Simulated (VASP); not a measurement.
Level of theory: vdW-DF2, VASP's PBE PAW potentials (set 64) (plane waves; VASP).

VASP ran on this input.

### POSCAR
```
CdS
1
    2.0700000000    -3.5853450000     0.0000000000
    2.0700000000     3.5853450000     0.0000000000
    0.0000000000     0.0000000000     6.7200000000
Cd S
2 2
Direct
  0.6666670000   0.3333330000   0.5000000000
  0.3333330000   0.6666670000   0.0000000000
  0.6666670000   0.3333330000   0.8770000000
  0.3333330000   0.6666670000   0.3770000000
```

INCAR:
```
SYSTEM = CdS
PREC = Accurate
ENCUT = 520
EDIFF = 1E-6
NELM = 100
ALGO = Normal
LREAL = .FALSE.
LASPH = .TRUE.
ISMEAR = 0
SIGMA = 0.05
GGA = ML
ZAB_VDW = -1.8867
LUSE_VDW = .TRUE.
AGGAC = 0.0
LMAXMIX = 4
LWAVE = .FALSE.
LCHARG = .FALSE.
IBRION = 2
ISIF = 3
NSW = 60
EDIFFG = -0.02
```

KPOINTS:
```
Automatic mesh
0
Gamma
6 6 3
0 0 0
```

POTCAR, in this order: Cd S (PBE.64 set). Program: vasp_std.

Output

File OSZICAR:
```
       N       E                     dE             d eps       ncg     rms          rms(c)
DAV:   1     0.268421762246E+03    0.26842E+03   -0.17801E+04   616   0.150E+03
DAV:   2     0.120298211465E+02   -0.25639E+03   -0.25123E+03   688   0.367E+02
DAV:   3    -0.315527286339E+01   -0.15185E+02   -0.15085E+02   742   0.876E+01
DAV:   4    -0.334282395061E+01   -0.18755E+00   -0.18744E+00   706   0.970E+00
DAV:   5    -0.334602785985E+01   -0.32039E-02   -0.32038E-02   754   0.126E+00    0.111E+01
DAV:   6    -0.188429578634E+01    0.14617E+01   -0.36778E+00   778   0.182E+01    0.884E+00
DAV:   7    -0.187637881160E+01    0.79170E-02   -0.10043E+00   688   0.577E+00    0.484E+00
DAV:   8    -0.187396331843E+01    0.24155E-02   -0.12396E-01   684   0.357E+00    0.472E-01
DAV:   9    -0.186946241693E+01    0.45009E-02   -0.27970E-02   778   0.194E+00    0.164E-01
DAV:  10    -0.186963330735E+01   -0.17089E-03   -0.16246E-03   724   0.308E-01    0.639E-02
DAV:  11    -0.186965984445E+01   -0.26537E-04   -0.22267E-04   736   0.114E-01    0.665E-02
DAV:  12    -0.186967082085E+01   -0.10976E-04   -0.65190E-05   682   0.584E-02    0.128E-02
DAV:  13    -0.186966993174E+01    0.88911E-06   -0.56853E-06   650   0.205E-02
   1 F= -.18696699E+01 E0= -.18696699E+01  d E =-.186967E+01
       N       E                     dE             d eps       ncg     rms          rms(c)
DAV:   1    -0.976755887299E+01   -0.78979E+01   -0.18625E+02   640   0.156E+02    0.315E+01
DAV:   2    -0.315063318266E+01    0.66169E+01   -0.16509E+01   646   0.553E+01    0.105E+01
DAV:   3    -0.235590464953E+01    0.79473E+00   -0.16217E+00   676   0.124E+01    0.100E+01
DAV:   4    -0.211399183980E+01    0.24191E+00   -0.36627E-01   628   0.536E+00    0.308E+00
DAV:   5    -0.209967939655E+01    0.14312E-01   -0.33616E-02   652   0.141E+00    0.687E-01
DAV:   6    -0.209917250210E+01    0.50689E-03   -0.14850E-03   690   0.296E-01    0.282E-01
DAV:   7    -0.209906210933E+01    0.11039E-03   -0.17894E-04   700   0.110E-01    0.539E-02
DAV:   8    -0.209906210933E+01    0.27285E-11   -0.18216E-05   712   0.283E-02    0.867E-03
DAV:   9    -0.209906281230E+01   -0.70297E-06   -0.42445E-07   392   0.509E-03
   2 F= -.20990628E+01 E0= -.20990628E+01  d E =-.229393E+00
       N       E                     dE             d eps       ncg     rms          rms(c)
DAV:   1    -0.267470294689E+01   -0.57564E+00   -0.11968E+01   646   0.358E+01    0.535E+00
DAV:   2    -0.216967715895E+01    0.50503E+00   -0.15115E+00   652   0.147E+01    0.162E+00
DAV:   3    -0.212836831762E+01    0.41309E-01   -0.16569E-01   646   0.333E+00    0.143E+00
DAV:   4    -0.212474616802E+01    0.36221E-02   -0.68405E-03   616   0.805E-01    0.391E-01
DAV:   5    -0.212338905823E+01    0.13571E-02   -0.37284E-03   724   0.642E-01    0.144E-01
DAV:   6    -0.212343542352E+01   -0.46365E-04   -0.32363E-04   622   0.161E-01    0.466E-02
DAV:   7    -0.212343093266E+01    0.44909E-05   -0.73223E-06   790   0.264E-02    0.146E-02
DAV:   8    -0.212342952960E+01    0.14031E-05   -0.76155E-07   326   0.852E-03    0.780E-03
DAV:   9    -0.212342908005E+01    0.44955E-06   -0.30170E-07   332   0.671E-03
   3 F= -.21234291E+01 E0= -.21234291E+01  d E =-.253759E+00
       N       E                     dE             d eps       ncg     rms          rms(c)
DAV:   1    -0.212520823308E+01   -0.17787E-02   -0.40267E-02   646   0.213E+00    0.328E-01
DAV:   2    -0.212358758799E+01    0.16206E-02   -0.45851E-03   640   0.812E-01    0.104E-01
DAV:   3    -0.212343088977E+01    0.15670E-03   -0.50720E-04   676   0.195E-01    0.928E-02
DAV:   4    -0.212339883589E+01    0.32054E-04   -0.21524E-05   616   0.392E-02    0.208E-02
DAV:   5    -0.212338980771E+01    0.90282E-05   -0.13690E-05   682   0.387E-02    0.489E-03
DAV:   6    -0.212338959855E+01    0.20915E-06   -0.85838E-07   320   0.886E-03
   4 F= -.21233896E+01 E0= -.21233896E+01  d E =-.253720E+00
       N       E                     dE             d eps       ncg     rms          rms(c)
DAV:   1    -0.212484281674E+01   -0.14530E-02   -0.41485E-02   616   0.191E+00    0.274E-01
DAV:   2    -0.212366978663E+01    0.11730E-02   -0.34930E-03   676   0.688E-01    0.942E-02
DAV:   3    -0.212354042324E+01    0.12936E-03   -0.35596E-04   670   0.154E-01    0.767E-02
DAV:   4    -0.212352296320E+01    0.17460E-04   -0.29670E-05   718   0.461E-02    0.173E-02
DAV:   5    -0.212352287391E+01    0.89289E-07   -0.10033E-05   724   0.316E-02    0.560E-03
DAV:   6    -0.212352324374E+01   -0.36983E-06   -0.10908E-06   320   0.114E-02
   5 F= -.21235232E+01 E0= -.21235232E+01  d E =-.133645E-03
```

OUTCAR:
```
------------------------ aborting loop because EDIFF is reached ----------------------------------------
  FORCE on cell =-STRESS in cart. coord.  units (eV):
  Direction    XX          YY          ZZ          XY          YZ          ZX
  --------------------------------------------------------------------------------------
  Total       -0.0159677     -0.0159677      0.0375835      0.0000000      0.0000000     -0.0000000
  in kB       -0.2278160     -0.2278160      0.5362140      0.0000000      0.0000000     -0.0000000
  external PRESSURE =       0.0268607 kB  Pullay stress =       0.0000000 kB
  volume of cell :      112.30
      direct lattice vectors                 reciprocal lattice vectors
     2.151322242 -3.726199234 -0.000000000     0.232415205 -0.134184988  0.000000000
     2.151322242  3.726199234 -0.000000000     0.232415205  0.134184988  0.000000000
    -0.000000000  0.000000000  7.004347621     0.000000000  0.000000000  0.142768471
  FREE ENERGIE OF THE ION-ELECTRON SYSTEM (eV)
  ---------------------------------------------------
  free  energy   TOTEN  =        -2.1235232437 eV

  energy  without entropy=       -2.1235232437  energy(sigma->0) =       -2.12352324

 reached required accuracy - stopping structural energy minimisation
```
(Selected blocks of OUTCAR.)

### CONTCAR
```
CdS
   1.00000000000000
     2.1513222415167830   -3.7261992339004091   -0.0000000000000000
     2.1513222415167830    3.7261992339004091   -0.0000000000000000
    -0.0000000000000000    0.0000000000000000    7.0043476208330846
  Cd              S
     2     2
Direct
     0.6666669999999968    0.3333330000000032    0.5001337075219091
     0.3333330000000032    0.6666669999999968    0.0001337075219091
     0.6666669999999968    0.3333330000000032    0.8768662924780933
     0.3333330000000032    0.6666669999999968    0.3768662924780933
```

Energy and stress use the plane-wave basis of the starting cell.

The compound is CdS in the wurtzite structure. This run relaxes it. Symmetry was kept, so distortions that lower it aren't found.
